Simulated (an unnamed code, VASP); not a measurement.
# Cross-check of Zn14Ga26O53 (partly crystallised 48Ga2O3-52ZnO (mol %)) between VASP and the unnamed code, part 2 of 2

Aim: how closely do two programs agree when they are given the same cell, functional and k mesh? The cell is taken from a series of runs on this material, whose earlier steps may have relaxed, scaled, displaced or heated it; both programs get it as it stands.

VASP 6.6.1 and the unnamed code.

So far. Step 3 (VASP: single point, LDA, pair 1): The run ends at a pressure of -8.17 GPa, with forces up to 1.3 eV/Å.

**5. VASP: single point, LDA, pair 2**

Level of this step: LDA; plane waves and PAW (Ga_d, Zn, O) (VASP).

A single point takes one fixed geometry, so differences don't come from the geometry; what else differs is listed under the comparison.

The input, INCAR:

```
SYSTEM = Zn14Ga26O53
PREC = Accurate
ENCUT = 600
EDIFF = 1E-06
NELM = 120
ISMEAR = 0
SIGMA = 0.01
LREAL = Auto
ALGO = Normal
GGA = PW92
NBANDS = 480
LORBIT = 11
LWAVE = .FALSE.
LCHARG = .FALSE.
ISIF = 2
LASPH = .TRUE.
GGA_COMPAT = .FALSE.
EFERMI = MIDGAP
NCORE = 2
```

The input, POSCAR:

```
Zn14Ga26O53
1.0
   10.0502900000      0.0000000000      0.0000000000
    0.0000000000     10.0502900000      0.0000000000
    0.0000000000      0.0000000000     10.0502900000
Ga Zn O
26 14 53
Direct
    0.5661900000      0.4732700000      0.5313000000
    0.4601400000      0.2238700000      0.1216700000
    0.3286800000      0.2216700000      0.3748500000
    0.1859900000      0.7468800000      0.2140600000
    0.1176800000      0.0268100000      0.1196800000
    0.7755400000      0.1537300000      0.0655500000
    0.7153900000      0.3703600000      0.2659800000
    0.9102600000      0.7855400000      0.4192300000
    0.9548400000      0.5409400000      0.2336900000
    0.1365900000      0.6563800000      0.9374300000
    0.6031800000      0.0509200000      0.7783800000
    0.1578000000      0.9705600000      0.3997000000
    0.8797000000      0.0055800000      0.6014500000
    0.8453200000      0.0713800000      0.3127200000
    0.3585700000      0.8838800000      0.9490800000
    0.1833900000      0.5232700000      0.4509600000
    0.3134400000      0.1782300000      0.8865200000
    0.3949500000      0.7469000000      0.4675700000
    0.8689900000      0.7620900000      0.8284900000
    0.6521700000      0.7788600000      0.5905900000
    0.0860000000      0.9852200000      0.8466300000
    0.1294100000      0.4273900000      0.7279100000
    0.8800800000      0.5280800000      0.6192000000
    0.0407500000      0.2724600000      0.3114000000
    0.0494700000      0.3081900000      0.0189100000
    0.9009300000      0.8428900000      0.1188100000
    0.1181800000      0.1865800000      0.5763300000
    0.2761500000      0.4309600000      0.0986300000
    0.4197400000      0.9389300000      0.2167000000
    0.3862300000      0.6352000000      0.7586000000
[... 57 atom lines left out ...]
    0.0388700000      0.6867400000      0.0878200000
    0.3161000000      0.7877900000      0.6233100000
    0.1695600000      0.3414000000      0.4309600000
    0.0588100000      0.7887800000      0.8188100000
    0.8060700000      0.4827600000      0.1330300000
    0.2616300000      0.0783500000      0.5177500000
```

The input, KPOINTS:

```
Automatic mesh
0
Gamma
1 1 1
0 0 0
```

The projector-augmented-wave data sets are Ga_d, Zn and O (LDA family, release 64).

Run with:

```bash
> mpirun -np 8 vasp_gam
```

Numbers of over 12 decimals in the logs are rounded to 6 here.

Output:

```text
[banner, memory and clock lines left out]
running    8 mpi-ranks, on    1 nodes
[...]
[... a notice as in an earlier step ...]

 LDA part: xc-table for (Slater(with rela. corr.)+PW92), standard interpolation
 POSCAR, INCAR and KPOINTS ok, starting setup
[...]
entering main loop
       N       E                     dE             d eps       ncg     rms          rms(c)
DAV:   1     0.237845795187E+05    0.23785E+05   -0.33237E+05   968   0.376E+03
DAV:   2     0.589212094672E+04   -0.17892E+05   -0.16864E+05   960   0.113E+03
DAV:   3     0.380634506176E+03   -0.55115E+04   -0.51678E+04  1144   0.421E+02
DAV:   4    -0.556387455231E+03   -0.93702E+03   -0.90747E+03  1096   0.177E+02
[...]
DAV:  20    -0.575085140708E+03   -0.12890E-04   -0.11047E-04  1168   0.331E-02    0.151E-02
DAV:  21    -0.575085141548E+03   -0.83966E-06   -0.26242E-05  1112   0.286E-02    0.133E-02
DAV:  22    -0.575085141359E+03    0.18929E-06   -0.72252E-06  1088   0.154E-02
   1 F= -.57508514E+03 E0= -.57508514E+03  d E =0.000000E+00
```

From OUTCAR (step 5):

```text
  Total        0.2886632    -20.8650418     30.8998308      2.8860308      7.1422470      4.1651712
  in kB        0.4555816    -32.9301767     48.7675462      4.5548676     11.2722255      6.5736663
  external PRESSURE =       5.4309837 kB  Pullay stress =       0.0000000 kB

 POSITION                                       TOTAL-FORCE (eV/Angst)
 -----------------------------------------------------------------------------------
      5.69037      4.75650      5.33972        -0.245029     -0.126866     -0.069589
      4.62454      2.24996      1.22282         0.497925     -1.170844     -0.676493
      3.30333      2.22785      3.76735         0.434099      0.379803      0.828726
      1.86925      7.50636      2.15137        -0.126550     -0.683599     -0.112445
      1.18272      0.26945      1.20282         0.415475      1.111636      0.683593
      7.79440      1.54503      0.65880        -0.492308      0.063272     -0.597886
      7.18988      3.72223      2.67318         0.403738      0.099503     -0.181730
      9.14838      7.89490      4.21338        -0.101935     -0.353871     -0.181465
      9.59642      5.43660      2.34865        -0.455890      0.516304      0.058057
      1.37277      6.59681      9.42144        -0.231971     -0.180572      0.323324
      6.06213      0.51176      7.82294         0.290017      1.392973     -0.289342
      1.58594      9.75441      4.01710         0.093765      0.839982      0.038183
[...]
8.15611      2.80202      5.24072        -0.040415     -1.102574     -0.505350
[...]
-----------------------------------------------------------------------------------
    total drift:                               -0.005856     -0.019904      0.010529

  FREE ENERGIE OF THE ION-ELECTRON SYSTEM (eV)
  ---------------------------------------------------
  free  energy   TOTEN  =      -575.0851413589 eV

  energy  without entropy=     -575.0851413589  energy(sigma->0) =     -575.08514136

[... 1 part as in an earlier step ...]

[... 2 further parts left out ...]
[key lines of the parts left out:]
E-fermi :   3.8802
```

The run ends at a pressure of 0.54 GPa, with forces up to 2.0 eV/Å.

**6. The unnamed code: single point, LDA, pair 2**

The same cell, functional (in two slightly different forms) and mesh now go to the unnamed code, which takes its cutoff from its data sets.

The cell is taken from a series of runs on this material, whose earlier steps may have relaxed, scaled, displaced or heated it; both programs get it as it stands.

The input, input.yaml:

```yaml
crystal:
  lattice:
    - [10.05029, 0.0, 0.0]
    - [0.0, 10.05029, 0.0]
    - [0.0, 0.0, 10.05029]
  atoms:
    - { symbol: Ga, position: [0.56619, 0.47327, 0.5313] }
    - { symbol: Ga, position: [0.46014, 0.22387, 0.12167] }
    - { symbol: Ga, position: [0.32868, 0.22167, 0.37485] }
    - { symbol: Ga, position: [0.18599, 0.74688, 0.21406] }
    - { symbol: Ga, position: [0.11768, 0.02681, 0.11968] }
    - { symbol: Ga, position: [0.77554, 0.15373, 0.06555] }
    - { symbol: Ga, position: [0.71539, 0.37036, 0.26598] }
    - { symbol: Ga, position: [0.91026, 0.78554, 0.41923] }
    - { symbol: Ga, position: [0.95484, 0.54094, 0.23369] }
    - { symbol: Ga, position: [0.13659, 0.65638, 0.93743] }
    - { symbol: Ga, position: [0.60318, 0.05092, 0.77838] }
    - { symbol: Ga, position: [0.1578, 0.97056, 0.3997] }
    - { symbol: Ga, position: [0.8797, 0.00558, 0.60145] }
    - { symbol: Ga, position: [0.84532, 0.07138, 0.31272] }
    - { symbol: Ga, position: [0.35857, 0.88388, 0.94908] }
    - { symbol: Ga, position: [0.18339, 0.52327, 0.45096] }
    - { symbol: Ga, position: [0.31344, 0.17823, 0.88652] }
    - { symbol: Ga, position: [0.39495, 0.7469, 0.46757] }
    - { symbol: Ga, position: [0.86899, 0.76209, 0.82849] }
    - { symbol: Ga, position: [0.65217, 0.77886, 0.59059] }
    - { symbol: Ga, position: [0.086, 0.98522, 0.84663] }
    - { symbol: Ga, position: [0.12941, 0.42739, 0.72791] }
    - { symbol: Ga, position: [0.88008, 0.52808, 0.6192] }
    - { symbol: Ga, position: [0.04075, 0.27246, 0.3114] }
    - { symbol: Ga, position: [0.04947, 0.30819, 0.01891] }
    - { symbol: Ga, position: [0.90093, 0.84289, 0.11881] }
    - { symbol: Zn, position: [0.11818, 0.18658, 0.57633] }
    - { symbol: Zn, position: [0.27615, 0.43096, 0.09863] }
    - { symbol: Zn, position: [0.41974, 0.93893, 0.2167] }
    - { symbol: Zn, position: [0.38623, 0.6352, 0.7586] }
[... 57 atom lines left out ...]
    - { symbol: O, position: [0.03887, 0.68674, 0.08782] }
    - { symbol: O, position: [0.3161, 0.78779, 0.62331] }
    - { symbol: O, position: [0.16956, 0.3414, 0.43096] }
    - { symbol: O, position: [0.05881, 0.78878, 0.81881] }
    - { symbol: O, position: [0.80607, 0.48276, 0.13303] }
    - { symbol: O, position: [0.26163, 0.07835, 0.51775] }
kpoints:
  mp_grid: { grid: [1, 1, 1] }
hamiltonian:
  xc: lda
scf:
  occupations: { method: fixed }
output:
  forces: true
  stress: true
  populations: true
  dos:
    method: { smearing: { sigma: 0.15 } }
    de: 0.1
    projected: { site_lists: { Ga: [Ga], O: [O], Zn: [Zn] } }
  eigenvalues: true
  write_density: true
  write_potential: true
  volumetric_format: npy
```

Run with:

```bash
> dft run input.yaml --threads 4 --pin off --max-ram 8192MiB --backend cpu --events-out ev --progress --plain --runs-dir out
```

Output:

```text
[...]
Crystal: 93 atoms, lattice volume = 1015.163 Å³
Basis set: ecut = 420 eV, 19933 PW (Γ)
Bands: 505, of which v1, the nominal top of the filled ones, is band 412 counted from 1 (411 counted from 0)
Symmetry: 1 space group operations
[...]
k-points: 1
[...]
--- Löwdin populations: 93 sites ---
  site symbol       q [e]
     0     Ga     12.1203
     1     Ga     12.0666
     2     Ga     12.1536
     3     Ga     12.0771
     4     Ga     12.0482
     5     Ga     12.0445
     6     Ga     12.0673
     7     Ga     12.1007
[...]
89      O      6.6739
    90      O      6.7176
    91      O      6.8010
    92      O      6.8662
  spilling = 0.005014 (of n_electrons = 824.000000)
[key lines of the parts left out:]
SCF converged after 12 iterations
Free energy (F): -171275.932030 eV
Fermi energy:    8.066690 eV
P = ⅓ Tr σ = -0.5708 GPa (-5.708 kbar)
```

Wall time 35 s (4 threads of Arm Neoverse V1, shared host); peak memory 1.6 GiB.

**7. Side by side**

What differs besides the data sets and the points named for the pairs above, as far as they apply: the cutoff is 420 eV in the unnamed code and 600 eV in VASP (PREC = Accurate, projectors in real space). Total energies have different zeros and are not compared.

Compared:

```csv
quantity,unnamed code,VASP,difference
pressure (GPa),-0.57,0.54,-1.11
gap on the k mesh (eV),1.124,1.122,+0.001
```

Forces on 9 of the 93 atoms, those with the largest forces and the largest differences (eV/Å; atoms numbered as in POSCAR):

```csv
atom,"unnamed code x, y, z","VASP x, y, z"
Ga17,"-0.205, -1.286, 0.753","-0.268, -1.351, 0.760"
Zn27,"-0.364, 0.582, 1.682","-0.389, 0.631, 1.731"
Zn30,"1.088, 0.627, -1.476","1.175, 0.643, -1.495"
O41,"-1.460, 0.271, -0.780","-1.439, 0.299, -0.846"
O56,"0.015, 1.115, -1.273","0.032, 1.110, -1.355"
O63,"1.322, 0.961, 0.051","1.362, 0.961, 0.010"
O72,"-0.255, -0.083, -0.597","-0.246, -0.145, -0.684"
O89,"-0.793, 0.614, 0.423","-0.848, 0.637, 0.516"
O92,"0.401, 0.139, 1.695","0.313, 0.112, 1.788"
```

The forces differ by 39 meV/Å r.m.s., which is 6.4 % of the r.m.s. force of 0.601 eV/Å (both taken over all components). A gap on the mesh is an upper bound, since the band edges may lie between its points.

**8. Summary of results**

| Property | Result |
| --- | --- |
| r.m.s. force difference (single point, LDA, pair 1) | 6.5 % of the r.m.s. force |
| r.m.s. force difference (single point, LDA, pair 2) | 6.4 % of the r.m.s. force |
| difference in pressure (single point, LDA, pair 2) | -1.1 GPa |

What this shows: The r.m.s. force difference is 6.5 % of the r.m.s. force (single point, LDA, pair 1), beyond the 3 % picked in this series as the mark of a large difference. What causes the difference of the single point, LDA, pair 1 pair stays open here. By the marks of this series, far apart in the single point, LDA, pair 2 pair: the r.m.s. force difference, 6.4 % of the r.m.s. force and the difference in pressure, -1.1 GPa. What causes the difference of the single point, LDA, pair 2 pair stays open here. How closely two codes agree says nothing of how well the functional describes the real material.

[Lines on the potential files, build, host, timing and source positions are cut from VASP's logs without a mark.]

[Logs are printed without paths, hosts, clocks, repeated set-up lines and the standing remarks that a program may print on its own settings, such as how far it seeks lower states.]

[Hosts, paths, dates, database ids (printed as entryN), source tags and the programs' standing remarks are cut or masked in the printed files.]

[VASP runs that did not converge can be left out without a line of their own.]
